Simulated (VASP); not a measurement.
Computed with PW91 GGA, VASP's PBE PAW potentials (set 64) (plane waves; VASP).

VASP ran on this input.

KPOINTS:
```
Regular mesh
0
G
 7 7 4
0 0 0
```

**POSCAR**
```
PtSe2
1
    1.8614977208    -3.2242088771     0.0000000000
    1.8614977208     3.2242088771     0.0000000000
    0.0000000000     0.0000000000     6.1078332267
Pt Se
1 2
Direct
  0.0000000000   0.0000000000   0.0000000000
  0.3333330000   0.6666670000   0.2119922123
  0.6666670000   0.3333330000   0.7880077877
```

### INCAR
```
# general
SYSTEM  = PtSe2
PREC    = Accurate
ENCUT   = 520   # plane-wave cut-off (eV)
LREAL   = .False.   # projection in real space or not
LASPH   = .True.

# electronic loop
EDIFF   = 1E-7
NELM    = 100
ALGO    = Normal
LMAXMIX = 6

# smearing
ISMEAR  = 0   # Gaussian
SIGMA   = 0.05

# functional
GGA     = 91   # PW91

# ions
IBRION  = 2
NSW     = 30
ISIF    = 4
EDIFFG  = -0.01

# output
LWAVE   = .False.
LCHARG  = .False.
```

POTCAR, in this order: Pt Se (PBE.64 set). Program: vasp_std.

Output of the run:

File OSZICAR:
```
       N       E                     dE             d eps       ncg     rms          rms(c)
DAV:   1     0.116608480428E+03    0.11661E+03   -0.10039E+04   856   0.127E+03
DAV:   2    -0.978707381873E+01   -0.12640E+03   -0.12356E+03  1071   0.231E+02
DAV:   3    -0.152330342602E+02   -0.54460E+01   -0.54229E+01  1057   0.516E+01
DAV:   4    -0.152865507987E+02   -0.53517E-01   -0.53502E-01  1029   0.544E+00
DAV:   5    -0.152873328751E+02   -0.78208E-03   -0.78202E-03  1099   0.628E-01    0.132E+01
DAV:   6    -0.145436764882E+02    0.74366E+00   -0.57468E+00   861   0.245E+01    0.710E+00
DAV:   7    -0.143379393379E+02    0.20574E+00   -0.10711E+00   861   0.112E+01    0.362E+00
DAV:   8    -0.143186797425E+02    0.19260E-01   -0.76098E-02   980   0.199E+00    0.864E-01
DAV:   9    -0.143143684492E+02    0.43113E-02   -0.13520E-02   994   0.129E+00    0.201E-01
DAV:  10    -0.143146774697E+02   -0.30902E-03   -0.19219E-03  1036   0.324E-01    0.541E-02
DAV:  11    -0.143146962263E+02   -0.18757E-04   -0.70221E-05  1106   0.844E-02    0.270E-02
DAV:  12    -0.143147037132E+02   -0.74869E-05   -0.27124E-05   973   0.397E-02    0.302E-03
DAV:  13    -0.143147043259E+02   -0.61268E-06   -0.14307E-06  1113   0.865E-03    0.138E-03
DAV:  14    -0.143147046214E+02   -0.29553E-06   -0.24325E-07   931   0.329E-03    0.842E-04
DAV:  15    -0.143147047859E+02   -0.16446E-06   -0.58642E-08   792   0.161E-03    0.199E-04
DAV:  16    -0.143147047749E+02    0.10990E-07   -0.63977E-09   567   0.625E-04
   1 F= -.14314705E+02 E0= -.14314705E+02  d E =-.143147E+02
       N       E                     dE             d eps       ncg     rms          rms(c)
DAV:   1    -0.143281774423E+02   -0.13473E-01   -0.10389E+00   840   0.621E+00    0.534E-01
DAV:   2    -0.143290809515E+02   -0.90351E-03   -0.38261E-02  1015   0.133E+00    0.259E-01
DAV:   3    -0.143284536508E+02    0.62730E-03   -0.14210E-03  1008   0.306E-01    0.130E-01
DAV:   4    -0.143283579100E+02    0.95741E-04   -0.60728E-04  1030   0.163E-01    0.348E-02
DAV:   5    -0.143283585771E+02   -0.66702E-06   -0.62173E-05   910   0.675E-02    0.198E-02
DAV:   6    -0.143283584154E+02    0.16161E-06   -0.84364E-06  1050   0.214E-02    0.470E-03
DAV:   7    -0.143283587972E+02   -0.38171E-06   -0.63990E-07  1050   0.599E-03    0.154E-03
DAV:   8    -0.143283589280E+02   -0.13087E-06   -0.17052E-07   850   0.276E-03    0.623E-04
DAV:   9    -0.143283589580E+02   -0.29950E-07   -0.16040E-08   616   0.937E-04
   2 F= -.14328359E+02 E0= -.14328359E+02  d E =-.136542E-01
       N       E                     dE             d eps       ncg     rms          rms(c)
DAV:   1    -0.143330489594E+02   -0.46900E-02   -0.16749E+00   840   0.787E+00    0.657E-01
DAV:   2    -0.143345606958E+02   -0.15117E-02   -0.61737E-02  1015   0.169E+00    0.317E-01
DAV:   3    -0.143335746136E+02    0.98608E-03   -0.22394E-03  1015   0.387E-01    0.161E-01
DAV:   4    -0.143334226973E+02    0.15192E-03   -0.96665E-04  1008   0.207E-01    0.448E-02
DAV:   5    -0.143334236231E+02   -0.92582E-06   -0.10345E-04   917   0.887E-02    0.256E-02
DAV:   6    -0.143334235993E+02    0.23802E-07   -0.13553E-05  1064   0.275E-02    0.609E-03
DAV:   7    -0.143334241138E+02   -0.51455E-06   -0.10217E-06  1036   0.748E-03    0.196E-03
DAV:   8    -0.143334242973E+02   -0.18349E-06   -0.24364E-07   929   0.331E-03    0.781E-04
DAV:   9    -0.143334243378E+02   -0.40431E-07   -0.20858E-08   693   0.111E-03
   3 F= -.14333424E+02 E0= -.14333424E+02  d E =-.187196E-01
       N       E                     dE             d eps       ncg     rms          rms(c)
DAV:   1    -0.143335021606E+02   -0.77863E-04   -0.20746E-02   840   0.880E-01    0.737E-02
DAV:   2    -0.143335252932E+02   -0.23133E-04   -0.75283E-04  1022   0.186E-01    0.342E-02
DAV:   3    -0.143335145318E+02    0.10761E-04   -0.26042E-05  1030   0.415E-02    0.172E-02
DAV:   4    -0.143335137706E+02    0.76119E-06   -0.11791E-05  1008   0.227E-02    0.472E-03
DAV:   5    -0.143335139684E+02   -0.19775E-06   -0.12050E-06   917   0.947E-03    0.266E-03
DAV:   6    -0.143335141773E+02   -0.20887E-06   -0.16106E-07   729   0.304E-03    0.648E-04
DAV:   7    -0.143335141814E+02   -0.41653E-08   -0.19013E-08   469   0.105E-03
   4 F= -.14333514E+02 E0= -.14333514E+02  d E =-.188094E-01
       N       E                     dE             d eps       ncg     rms          rms(c)
DAV:   1    -0.143384346588E+02   -0.49205E-02   -0.19254E-01   840   0.310E+00    0.299E-01
DAV:   2    -0.143355302742E+02    0.29044E-02   -0.84728E-03   917   0.795E-01    0.155E-01
DAV:   3    -0.143349166087E+02    0.61367E-03   -0.15461E-03  1022   0.355E-01    0.745E-02
DAV:   4    -0.143347610128E+02    0.15560E-03   -0.54115E-04   966   0.165E-01    0.341E-02
DAV:   5    -0.143347625365E+02   -0.15238E-05   -0.47726E-05   966   0.471E-02    0.115E-02
DAV:   6    -0.143347639659E+02   -0.14294E-05   -0.43125E-06  1036   0.155E-02    0.486E-03
DAV:   7    -0.143347644595E+02   -0.49359E-06   -0.75215E-07   973   0.792E-03    0.148E-03
DAV:   8    -0.143347646477E+02   -0.18820E-06   -0.19162E-07   927   0.319E-03    0.517E-04
DAV:   9    -0.143347646767E+02   -0.29033E-07   -0.30264E-08   714   0.122E-03
   5 F= -.14334765E+02 E0= -.14334765E+02  d E =-.125050E-02
       N       E                     dE             d eps       ncg     rms          rms(c)
DAV:   1    -0.143383368995E+02   -0.35723E-02   -0.16736E-01   840   0.289E+00    0.279E-01
DAV:   2    -0.143358087118E+02    0.25282E-02   -0.73809E-03   924   0.741E-01    0.145E-01
DAV:   3    -0.143352742628E+02    0.53445E-03   -0.13496E-03   994   0.331E-01    0.695E-02
DAV:   4    -0.143351388111E+02    0.13545E-03   -0.47425E-04   980   0.154E-01    0.318E-02
DAV:   5    -0.143351401247E+02   -0.13136E-05   -0.41118E-05   952   0.438E-02    0.107E-02
DAV:   6    -0.143351413716E+02   -0.12469E-05   -0.38242E-06  1036   0.146E-02    0.452E-03
DAV:   7    -0.143351417939E+02   -0.42224E-06   -0.65352E-07   973   0.739E-03    0.139E-03
DAV:   8    -0.143351419587E+02   -0.16484E-06   -0.16718E-07   913   0.298E-03    0.480E-04
DAV:   9    -0.143351419839E+02   -0.25166E-07   -0.26208E-08   707   0.114E-03
   6 F= -.14335142E+02 E0= -.14335142E+02  d E =-.162780E-02
```

OUTCAR:
```
------------------------ aborting loop because EDIFF is reached ----------------------------------------
  FORCE on cell =-STRESS in cart. coord.  units (eV):
  Direction    XX          YY          ZZ          XY          YZ          ZX
  --------------------------------------------------------------------------------------
  Total        0.0730436      0.0730436      0.0720775      0.0000000     -0.0000000      0.0000000
  in kB        1.5962094      1.5962097      1.5750975      0.0000000     -0.0000000      0.0000000
  external PRESSURE =       1.5891722 kB  Pullay stress =       0.0000000 kB
  volume of cell :       73.32
      direct lattice vectors                 reciprocal lattice vectors
     1.880012546 -3.256277532  0.000000000     0.265955672 -0.153549565  0.000000000
     1.880012546  3.256277532  0.000000000     0.265955672  0.153549565  0.000000000
     0.000000000  0.000000000  5.988122667     0.000000000  0.000000000  0.166997247
 POSITION                                       TOTAL-FORCE (eV/Angst)
 -----------------------------------------------------------------------------------
      1.88001     -3.25628      0.00000        -0.000000     -0.000000      0.000000
      1.88001      1.08543      1.30935        -0.000000      0.000000      0.002364
      1.88001     -1.08543      4.67877         0.000000     -0.000000     -0.002364
 -----------------------------------------------------------------------------------
    total drift:                                0.000000     -0.000000     -0.000000
  FREE ENERGIE OF THE ION-ELECTRON SYSTEM (eV)
  ---------------------------------------------------
  free  energy   TOTEN  =       -14.3351419839 eV

  energy  without entropy=      -14.3351419839  energy(sigma->0) =      -14.33514198

 reached required accuracy - stopping structural energy minimisation
```
(Selected blocks of OUTCAR.)

CONTCAR:
```
PtSe2
   1.00000000000000
     1.8800125455498307   -3.2562775323501096    0.0000000000000000
     1.8800125455498307    3.2562775323501096    0.0000000000000000
     0.0000000000000000    0.0000000000000000    5.9881226673418304
  Pt              Se
     1     2
Direct
     1.0000000000000000    0.0000000000000000    0.0000000000000000
     0.3333330000000032    0.6666669999999968    0.2186584435112266
     0.6666669999999968    0.3333330000000032    0.7813415564887735
```

**OUTCAR**
```
 val. band max:        3.9392036219   @ k =   0.1429  -0.0000   0.0000

 cond. band min:       4.5280150405   @ k =  -0.0000   0.2857   0.2500


 Fermi energy:         4.1812215989

 k-point     1 :       0.0000    0.0000    0.0000
  band No.  band energies     occupation
      1     -10.4902      2.00000
      2      -8.5693      2.00000
      3      -1.8444      2.00000
      4      -1.5503      2.00000
      5      -1.5503      2.00000
      6       0.6807      2.00000
      7       0.6807      2.00000
      8       2.0372      2.00000
      9       3.4452      2.00000
     10       3.4452      2.00000
     11       3.8751      2.00000
     12       6.2320      0.00000
     13       6.2320      0.00000
     14       8.0295      0.00000
     15       8.7882      0.00000

 k-point     2 :       0.1429   -0.0000    0.0000
  band No.  band energies     occupation
      1     -10.2844      2.00000
      2      -8.6016      2.00000
      3      -1.6305      2.00000
      4      -1.4940      2.00000
      5      -1.4255      2.00000
      6       0.3487      2.00000
      7       0.5477      2.00000
      8       1.6075      2.00000
      9       3.0485      2.00000
     10       3.3734      2.00000
     11       3.9392      2.00000
     12       5.3549      0.00000
     13       6.0601      0.00000
     14       9.1104      0.00000
     15       9.7251      0.00000

 k-point     3 :       0.2857   -0.0000    0.0000
  band No.  band energies     occupation
      1      -9.7487      2.00000
      2      -8.6877      2.00000
      3      -1.5425      2.00000
      4      -1.1795      2.00000
      5      -0.9872      2.00000
      6      -0.5820      2.00000
      7       0.4748      2.00000
      8       1.2031      2.00000
      9       2.4517      2.00000
     10       2.8195      2.00000
     11       3.0479      2.00000
     12       5.2826      0.00000
     13       6.0606      0.00000
     14       8.9240      0.00000
     15      10.4995      0.00000
...
```

Without a dispersion term in the relaxation, distances and binding between the weakly bound layers, chains or molecules are unreliable, and so is what depends on them. Unless said otherwise, spin-orbit coupling is left out, though it shifts the bands of the heavy elements here.

The compound is PtSe2 in the 1T layered structure. This cell is one point of a volume scan, at 0.97 of the reference volume. Symmetry was kept, so distortions that lower it aren't found.
